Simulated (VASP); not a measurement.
```xyz
1
Lattice="0.0000 2.6857 2.7388 2.7998 0.0000 2.7388 2.7998 2.6857 0.0000" Properties=species:S:1:pos:R:3 pbc="T T T"
Yb     0.0000     0.0000     0.0000
```

The base run (VASP): PBE GGA, plane waves, VASP's PBE PAW potentials (set 64). Numerical set-up: 400 eV cut-off, 10×10×10 Γ-centred mesh, first-order Methfessel-Paxton smearing of 0.10 eV, potentials Yb_2.

The 4f electrons are frozen in the core of the lanthanide potential, so the 4f levels are missing from the bands. Yb metal is divalent, with a filled 4f shell that carries no moment.

One setting is varied; ΔE counts from the base run. The base run took about 20 core-seconds. Costs are core time on shared hosts, one run each; read them as rough ratios.

| setting | cost over the base run | electronic steps | ΔE (meV/atom) |
|---|---|---|---|
| AMIX = 0.6, BMIX = 1.0, IMIX = 4 | within a factor of 2 | 9 | 0.0 |
| base run | reference | 11 | 0.0 |
| AMIX = 0.05, BMIX = 3.0, IMIX = 4 | within a factor of 2 | 13 | 0.0 |
| AMIX = 0.2, BMIX = 1.0, IMIX = 1 | about 2 times | 26 | 0.0 |
| AMIX = 0.1, BMIX = 3.0, IMIX = 1 | about 3 times | 33 | 0.0 |
| AMIX = 0.05, BMIX = 0.0001, IMIX = 1 | [?] | [?] | 0.0 |

Task: Fill in the missing entries.

Result: 
- AMIX = 0.05, BMIX = 0.0001, IMIX = 1, cost over the base run: about 5 times
- AMIX = 0.05, BMIX = 0.0001, IMIX = 1, electronic steps: 79

Left out are runs that failed, have no time on record or changed the cell.

The compound is Yb in the fcc structure. The cell was not relaxed at this level, it is distorted from the ideal structure.
